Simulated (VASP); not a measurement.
All values below come from PBE GGA, VASP's PBE PAW potentials (set 64) (plane waves; VASP).

The input files of a VASP run:

**INCAR**
```
! general
SYSTEM  = IrO2
PREC    = Accurate
ENCUT   = 620
LREAL   = F
LASPH   = T

! electronic loop
EDIFF   = 1E-6
NELM    = 100
ALGO    = Normal
LMAXMIX = 6

! smearing
ISMEAR  = 1
SIGMA   = 0.1

! functional
GGA     = PE

! ions
IBRION  = 2
NSW     = 40
ISIF    = 3
EDIFFG  = -0.02
PSTRESS = 450

! output
LWAVE   = F
LCHARG  = F
```

File KPOINTS:
```
Automatic mesh
0
Gamma
7 7 10
0 0 0
```

File POSCAR:
```
IrO2
1
    4.3045656627     0.0000000000     0.0000000000
   -0.0000000000     4.3045656627     0.0000000000
    0.0000000000     0.0000000000     3.1233469282
Ir O
2 4
Direct
  0.0000000000   0.0000000000   0.0000000000
  0.5000000000   0.5000000000   0.5000000000
  0.3106013386   0.3106013386   0.0000000000
  0.8106013386   0.1893986614   0.5000000000
  0.1893986614   0.8106013386   0.5000000000
  0.6893986614   0.6893986614   0.0000000000
```

POTCAR, in this order: Ir O (PBE.64 set). Program: vasp_std.

Output of the run:

**OSZICAR**
```
       N       E                     dE             d eps       ncg     rms          rms(c)
DAV:   1     0.550353864971E+03    0.55035E+03   -0.24258E+04  3000   0.196E+03
DAV:   2     0.190767032780E+02   -0.53128E+03   -0.52087E+03  3044   0.523E+02
DAV:   3    -0.465124418646E+02   -0.65589E+02   -0.64119E+02  4457   0.180E+02
DAV:   4    -0.489627726624E+02   -0.24503E+01   -0.24161E+01  3639   0.339E+01
DAV:   5    -0.490228109413E+02   -0.60038E-01   -0.59972E-01  3968   0.551E+00    0.637E+01
DAV:   6    -0.417503138441E+02    0.72725E+01   -0.44951E+01  4509   0.620E+01    0.271E+01
DAV:   7    -0.413881780960E+02    0.36214E+00   -0.42351E+00  4584   0.252E+01    0.180E+01
DAV:   8    -0.412777999722E+02    0.11038E+00   -0.32271E-01  4798   0.666E+00    0.767E-01
DAV:   9    -0.412760501388E+02    0.17498E-02   -0.29483E-02  3652   0.127E+00    0.178E-01
DAV:  10    -0.412760721126E+02   -0.21974E-04   -0.22204E-03  3859   0.614E-01    0.163E-01
DAV:  11    -0.412760646911E+02    0.74215E-05   -0.44732E-04  4729   0.224E-01    0.716E-02
DAV:  12    -0.412760540636E+02    0.10627E-04   -0.68655E-05  3886   0.697E-02    0.126E-02
DAV:  13    -0.412760550478E+02   -0.98423E-06   -0.63406E-06  3458   0.204E-02
   1 F= -.25021285E+02 E0= -.25021115E+02  d E =-.250213E+02
```

### OUTCAR
```
------------------------ aborting loop because EDIFF is reached ----------------------------------------
  FORCE on cell =-STRESS in cart. coord.  units (eV):
  Direction    XX          YY          ZZ          XY          YZ          ZX
  --------------------------------------------------------------------------------------
  Total       16.2510465     16.2510465     16.3100213      0.0000000      0.0000000      0.0000000
  in kB      449.8969153    449.8969153    451.5295849      0.0000000      0.0000000      0.0000000
  external PRESSURE =       0.4411385 kB  Pullay stress =     450.0000000 kB
  volume of cell :       57.87
      direct lattice vectors                 reciprocal lattice vectors
     4.304565663  0.000000000  0.000000000     0.232311475  0.000000000  0.000000000
     0.000000000  4.304565663  0.000000000     0.000000000  0.232311475  0.000000000
     0.000000000  0.000000000  3.123346928     0.000000000  0.000000000  0.320169364
  FREE ENERGIE OF THE ION-ELECTRON SYSTEM (eV)
  ---------------------------------------------------
  free  energy   TOTEN  =       -41.2760550478 eV

  energy  without entropy=      -41.2755465379  energy(sigma->0) =      -41.27588554
  enthalpy is  TOTEN    =       -25.0212849287 eV   P V=       16.2547701191

 reached required accuracy - stopping structural energy minimisation
```
(Selected blocks of OUTCAR.)

The compound is IrO2 in the rutile structure. It was relaxed first under an external pressure of 45 GPa.
